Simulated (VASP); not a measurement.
Input for VASP

POSCAR:
```
NbN
1
    2.8983410512    -0.0000000000    -0.0000000000
   -1.4491705256     2.5100372035     0.0000000000
   -0.0000000000     0.0000000000     5.8249847790
Nb N
2 2
Direct
  0.0000000000   0.0000000000   0.0000000000
  0.0000000000   0.0000000000   0.5000000000
  0.3333330000   0.6666670000   0.2500000000
  0.6666670000   0.3333330000   0.7500000000
```

KPOINTS:
```
Automatic mesh
0
Gamma
11 11 5
```

### INCAR
```
SYSTEM=NbN
PREC=Accurate; ENCUT=520; LREAL=.FALSE.
LASPH=.TRUE.
EDIFF=1E-6; NELM=100; ALGO=Normal
LMAXMIX=4; LMIXTAU=.TRUE.
ISMEAR=1; SIGMA=0.1
METAGGA=R2SCAN
IBRION=2; NSW=60; ISIF=3
EDIFFG=-0.02
LWAVE=.FALSE.; LCHARG=.FALSE.
```

POTCAR, in this order: Nb_sv N (PBE.64 set). Program: vasp_std.

Question: Write an equivalent input for the unnamed code.

Answer: One equivalent input (not run):
Unnamed-code input:
```yaml
crystal:
  lattice:
    - [2.8983411, 0.0000000, 0.0000000]
    - [-1.4491705, 2.5100372, 0.0000000]
    - [0.0000000, 0.0000000, 5.8249848]
  atoms:
    - { symbol: Nb, position: [0.0000000, 0.0000000, 0.0000000] }
    - { symbol: Nb, position: [0.0000000, 0.0000000, 0.5000000] }
    - { symbol: N, position: [0.3333330, 0.6666670, 0.2500000] }
    - { symbol: N, position: [0.6666670, 0.3333330, 0.7500000] }
kpoints:
  mp_grid: { grid: [11, 11, 5] }
hamiltonian:
  xc: r2scan
  pseudopotentials: { kind: paw }
scf:
  occupations: { method: methfessel_paxton, width: 0.1 }
  max_iter: 100
relax:
  max_steps: 60
  f_tol: 0.02
  cell: {}
output: { forces: true, stress: true, eigenvalues: true }
```
The two are equivalent in intent, not identical: each code has its own PAW files, so the cut-off isn't converted (ENCUT is set for VASP's; basis.ecutwfc is left out, and the unnamed code then takes the one that its files recommend); the unnamed code stops its SCF on the density residual and VASP on the energy change (EDIFF).

The structure was generated: NbN was put into the NiAs type type (P6_3/mmc), which need not be its known phase. This run relaxes it. Symmetry was kept, so distortions that lower it aren't found. The start is the result of an earlier pass.
